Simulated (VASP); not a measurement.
# SnTeS in VASP: a series of runs, part 2 of 2

VASP 6.6.1. Earlier steps stand in the parts before.

**5. Single point, PBE+D3(BJ)**

This run uses another cell than the first one, of 105.17 Å³/atom, 0.883 times its volume.

INCAR reads:

```
SYSTEM = SnTeS
PREC = Accurate ; ENCUT = 520
EDIFF = 1E-6 ; ISMEAR = 0
SIGMA = 0.1 ; LREAL = .False.
LASPH = .True. ; NELM = 100
ALGO = Normal ; ISIF = 2
LWAVE = .False. ; LCHARG = .False.
LDIPOL = .True. ; IDIPOL = 3
DIPOL = 0.5 0.5 0.500 ; GGA = PE
IVDW = 12 ; NBANDS = 20
```

KPOINTS reads:

```
regular mesh
0
Gamma
  6 6 1
  0 0 0
```

POSCAR reads:

```
SnTeS
1.0
    3.3741178400      0.0000000000      0.0000000000
   -1.6870589200      2.9220717648      0.0000000000
    0.0000000000      0.0000000000     32.0000000000
Sn S Te
1 1 1
Direct
    0.0000000000      0.0000000000      0.5000000000
    0.3333333333      0.6666666667      0.5494952400
    0.3333333333      0.6666666667      0.4505047600
```

Potentials or basis: VASP PAW PBE potentials, release 64 (Sn_d, S, Te).

Command:

```console
> cat potpaw_PBE.64/Sn_d/POTCAR potpaw_PBE.64/S/POTCAR potpaw_PBE.64/Te/POTCAR > POTCAR
> mpirun -np 1 vasp_std > vasp.out
```

OUTCAR:

```text
SYSTEM = SnTeS
   PREC = Accurate
   ENCUT = 520
   EDIFF = 1E-6
   ISMEAR = 0
   LREAL = .False.
   LASPH = .True.
   NELM = 100
   ISIF = 2
   GGA = PE
   IVDW = 12
 IVDW          = 12

 ion  position               nearest neighbor table
   1  0.000  0.000  0.500-   2 2.51   3 2.51   2 2.51   3 2.51   2 2.51   3 2.51
   2  0.333  0.667  0.549-   1 2.51   1 2.51   1 2.51   3 3.17
   3  0.333  0.667  0.451-   1 2.51   1 2.51   1 2.51   2 3.17

  LATTYP: Found a hexagonal cell.
 ALAT       =     3.3741178400
 C/A-ratio  =     9.4839604061

  Lattice vectors:

 A1 = (   3.3741178400,   0.0000000000,   0.0000000000)
 A2 = (  -1.6870589200,   2.9220717648,   0.0000000000)
 A3 = (   0.0000000000,   0.0000000000,  32.0000000000)

Analysis of symmetry for initial positions (statically):
=====================================================================
 Subroutine PRICEL returns:
 Original cell was already a primitive cell.

 Routine SETGRP: Setting up the symmetry group for a
 hexagonal supercell.

 Subroutine GETGRP returns: Found  6 space group operations
 (whereof  6 operations were pure point group operations)
[... 155 lines left out ...]
 cond. band min:      -1.5107680843   @ k =   0.3333   0.1667   0.0000
 fundamental gap:      0.5146028579
 Fermi energy:        -1.9569639073

 k-point     1 :       0.0000    0.0000    0.0000
  band No.  band energies     occupation
      1     -24.7211      2.00000
      2     -24.7211      2.00000
      3     -24.6143      2.00000
      4     -24.5742      2.00000
      5     -24.5742      2.00000
      6     -18.7068      2.00000
[... 150 lines left out ...]
     19       6.5733      0.00000
     20       6.7570      0.00000

------------------------ aborting loop because EDIFF is reached ----------------------------------------

 vacuum level on the upper side and lower side of the slab       (xc-potential included)         0.738        -0.753

 Edisp (eV)   -1.05689

 E8    (eV) :    -0.4944

  FORCE on cell =-STRESS in cart. coord.  units (eV):
  Direction    XX          YY          ZZ          XY          YZ          ZX
  --------------------------------------------------------------------------------------
  -------------------------------------------------------------------------------------
  Total      17.02413    17.02413    17.31049     0.00000     0.00000     0.00000
  in kB      86.45185    86.45185    87.90608     0.00000     0.00000     0.00000
  external pressure =       86.94 kB  Pullay stress =        0.00 kB

 VOLUME and BASIS-vectors are now :
 -----------------------------------------------------------------------------
  energy-cutoff  :      520.00
  volume of cell :      315.50
      direct lattice vectors                 reciprocal lattice vectors
     3.374117840  0.000000000  0.000000000     0.296373763  0.171111472  0.000000000
    -1.687058920  2.922071765  0.000000000     0.000000000  0.342222943  0.000000000
     0.000000000  0.000000000 32.000000000     0.000000000  0.000000000  0.031250000

 POSITION                                       TOTAL-FORCE (eV/Angst)
 -----------------------------------------------------------------------------------
      0.00000      0.00000     16.00000        -0.000000      0.000000      7.134768
     -0.00000      1.94805     17.58385         0.000000     -0.000000      1.903221
     -0.00000      1.94805     14.41615         0.000000     -0.000000     -9.037989
 -----------------------------------------------------------------------------------
    total drift:                               -0.000000      0.000000      0.000084

  FREE ENERGIE OF THE ION-ELECTRON SYSTEM (eV)
  ---------------------------------------------------
  free  energy   TOTEN  =        -8.5484572197 eV

  energy  without entropy=       -8.5425681765  energy(sigma->0) =       -8.54551270

 vacuum level on the upper side and lower side of the slab         3.623         2.107
```

Run time: 57 s. Hardware: 1 thread of AMD EPYC 9R45 (Zen 5), shared host; peak memory 0.43 GiB.

What came out:

```yaml
Free_energy: -8.5485 eV
Largest_force: 9.038 eV/Å
Band_gap_on_the_k_mesh: none (metal or under the smearing width)
Dispersion_energy_per_atom: -0.352 eV
```

Forces on the atoms (eV/Å):
```
Sn   0.000  0.000  7.135
S    0.000  0.000  1.903
Te   0.000  0.000 -9.038
```

The run has no spin-orbit coupling, so splittings on Te are missing.

**6. Single point, PBE+D3(BJ)**

This run uses another cell than the first one, of 105.17 Å³/atom, 0.883 times its volume.

INCAR reads:

```
PREC = Accurate
ENCUT = 520
EDIFF = 1E-7
ISMEAR = 0
SIGMA = 0.1
LREAL = F
LASPH = T
NELM = 100
ALGO = Normal
ISIF = 2
LWAVE = F
LCHARG = F
LDIPOL = T
IDIPOL = 3
DIPOL = 0.5 0.5 0.500
GGA = PE
IVDW = 12
NBANDS = 20
```

KPOINTS reads:

```
Automatic mesh
0
Gamma
  6 6 1
```

POSCAR is that of step 5.

Potentials or basis: VASP PAW PBE potentials, release 64 (Sn_d, S, Te).

Command:

```console
> cat potpaw_PBE.64/Sn_d/POTCAR potpaw_PBE.64/S/POTCAR potpaw_PBE.64/Te/POTCAR > POTCAR
> mpirun -np 1 vasp_std > vasp.out
```

OUTCAR:

```text
PREC = Accurate
   ENCUT = 520
   EDIFF = 1E-7
   ISMEAR = 0
   LREAL = F
   LASPH = T
   NELM = 100
   ISIF = 2
   GGA = PE
   IVDW = 12
 IVDW          = 12

 ion  position               nearest neighbor table
   1  0.000  0.000  0.500-   2 2.51   3 2.51   2 2.51   3 2.51   2 2.51   3 2.51
   2  0.333  0.667  0.549-   1 2.51   1 2.51   1 2.51   3 3.17
   3  0.333  0.667  0.451-   1 2.51   1 2.51   1 2.51   2 3.17

  LATTYP: Found a hexagonal cell.
 ALAT       =     3.3741178400
 C/A-ratio  =     9.4839604061

  Lattice vectors:

 A1 = (   3.3741178400,   0.0000000000,   0.0000000000)
 A2 = (  -1.6870589200,   2.9220717648,   0.0000000000)
 A3 = (   0.0000000000,   0.0000000000,  32.0000000000)

Analysis of symmetry for initial positions (statically):
=====================================================================
 Subroutine PRICEL returns:
 Original cell was already a primitive cell.

 Routine SETGRP: Setting up the symmetry group for a
 hexagonal supercell.

 Subroutine GETGRP returns: Found  6 space group operations
 (whereof  6 operations were pure point group operations)
 out of a pool of 24 trial point group operations.

The static configuration has the point symmetry C_3v.
[... 153 lines left out ...]
 fundamental gap:      0.5145888562
 Fermi energy:        -1.9568235646

 k-point     1 :       0.0000    0.0000    0.0000
  band No.  band energies     occupation
      1     -24.7210      2.00000
      2     -24.7210      2.00000
      3     -24.6142      2.00000
      4     -24.5741      2.00000
      5     -24.5741      2.00000
      6     -18.7067      2.00000
[... 150 lines left out ...]
     19       6.5734      0.00000
     20       6.7571      0.00000

------------------------ aborting loop because EDIFF is reached ----------------------------------------

 vacuum level on the upper side and lower side of the slab       (xc-potential included)         0.737        -0.753

 Edisp (eV)   -1.05689

 E8    (eV) :    -0.4944

  FORCE on cell =-STRESS in cart. coord.  units (eV):
  Direction    XX          YY          ZZ          XY          YZ          ZX
  --------------------------------------------------------------------------------------
  -------------------------------------------------------------------------------------
  Total      17.02392    17.02392    17.31063     0.00000     0.00000     0.00000
  in kB      86.45079    86.45079    87.90675     0.00000     0.00000     0.00000
  external pressure =       86.94 kB  Pullay stress =        0.00 kB

 VOLUME and BASIS-vectors are now :
 -----------------------------------------------------------------------------
  energy-cutoff  :      520.00
  volume of cell :      315.50
      direct lattice vectors                 reciprocal lattice vectors
     3.374117840  0.000000000  0.000000000     0.296373763  0.171111472  0.000000000
    -1.687058920  2.922071765  0.000000000     0.000000000  0.342222943  0.000000000
     0.000000000  0.000000000 32.000000000     0.000000000  0.000000000  0.031250000

 POSITION                                       TOTAL-FORCE (eV/Angst)
 -----------------------------------------------------------------------------------
      0.00000      0.00000     16.00000        -0.000000      0.000000      7.134807
     -0.00000      1.94805     17.58385         0.000000     -0.000000      1.903218
     -0.00000      1.94805     14.41615         0.000000     -0.000000     -9.038025
 -----------------------------------------------------------------------------------
    total drift:                               -0.000000      0.000000      0.000104

  FREE ENERGIE OF THE ION-ELECTRON SYSTEM (eV)
  ---------------------------------------------------
  free  energy   TOTEN  =        -8.5484578919 eV

  energy  without entropy=       -8.5425688487  energy(sigma->0) =       -8.54551337

 vacuum level on the upper side and lower side of the slab         3.622         2.107
```

Run time: 66 s. Hardware: 1 thread of AMD EPYC 9R45 (Zen 5), shared host; peak memory 0.44 GiB.

Results:

| Quantity | Value |
| --- | --- |
| Free energy | -8.5485 eV |
| Largest force | 9.038 eV/Å |
| Band gap on the k mesh | none (metal or under the smearing width) |
| Dispersion energy per atom | -0.352 eV |

Forces on the atoms (eV/Å):
```
Sn   0.000  0.000  7.135
S    0.000  0.000  1.903
Te   0.000  0.000 -9.038
```

Levels at points of the mesh, in eV from the Fermi level:
```tsv
k point	band 10	band 11	band 12	band 13	band 14	band 15	band 16	band 17
(0.00, 0.00, 0.00)	-1.14	-1.14	0.57	0.57	1.64	3.42	4.17	4.17
(0.50, 0.00, 0.00)	-5.13	-3.54	-1.13	-1.06	-0.45	1.44	3.45	5.39
```

**7. Overview**

| cell | k mesh | gap on the mesh (eV) | largest force (eV/Å) |
| --- | --- | --- | --- |
| P3m1, 119.05 Å³/atom | 15 × 15 × 1 | none | - |
| P3m1, 119.12 Å³/atom | 15 × 15 × 1 | none | 0.03 |
| P3m1, 119.12 Å³/atom | 6 × 6 × 1 | none | 0.01 |
| P3m1, 105.17 Å³/atom | 6 × 6 × 1 | none | 9.04 |

Alike in all rows: task single point; level PBE+D3(BJ); potentials or basis VASP PAW PBE potentials, release 64 (Sn_d, S, Te); no spin polarisation; cutoff (eV) 520; smearing gaussian 0.1 eV.

Every run on the cell as given and a fine mesh finds a metal.

Total energies depend on the potentials used, so only differences within one code and one set of settings carry meaning.
